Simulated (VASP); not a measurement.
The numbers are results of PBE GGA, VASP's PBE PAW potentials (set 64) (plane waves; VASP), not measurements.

VASP ran on this input.

POSCAR:
```
InAs
1
    0.0000000000     3.0929167400     3.1393104911
    3.0929167400     0.0000000000     3.1393104911
    3.0929167400     3.0929167400     0.0000000000
In As
1 1
Direct
  0.0000000000   0.0000000000   0.0000000000
  0.2500000000   0.2500000000   0.2500000000
```

File KPOINTS:
```
Automatic mesh
0
Gamma
10 10 10
0 0 0
```

**INCAR**
```
# general
SYSTEM  = InAs
PREC    = Accurate
ENCUT   = 480
LREAL   = .FALSE.   # projection in real space or not
LASPH   = .TRUE.   # aspherical one-centre terms

# electronic loop
EDIFF   = 1E-7
NELM    = 100
ALGO    = Normal   # blocked Davidson
LMAXMIX = 4   # l cut-off of mixed one-centre charges

# smearing
ISMEAR  = 1   # Methfessel-Paxton
SIGMA   = 0.1   # width (eV)

# functional
GGA     = PE   # PBE

# ions
ISIF    = 2

# output
LWAVE   = .FALSE.
LCHARG  = .FALSE.
```

POTCAR, in this order: In_d As (PBE.64 set). Program: vasp_std.

Q: What will the output report for the number of irreducible k-points (NKPTS), number of bands (NBANDS), largest plane-wave count, number of space-group operations, FFT grid (NGX, NGY, NGZ)?

A: 
```json
{
 "number of irreducible k-points (NKPTS)": "102",
 "number of bands (NBANDS)": "13",
 "largest_plane_wave_count": "1451",
 "number_of_space_group_operations": "8",
 "FFT grid (NGX, NGY, NGZ)": "32 × 32 × 32"
}
```

The compound is InAs in the zinc blende structure. This cell was strained or had an atom moved on purpose.
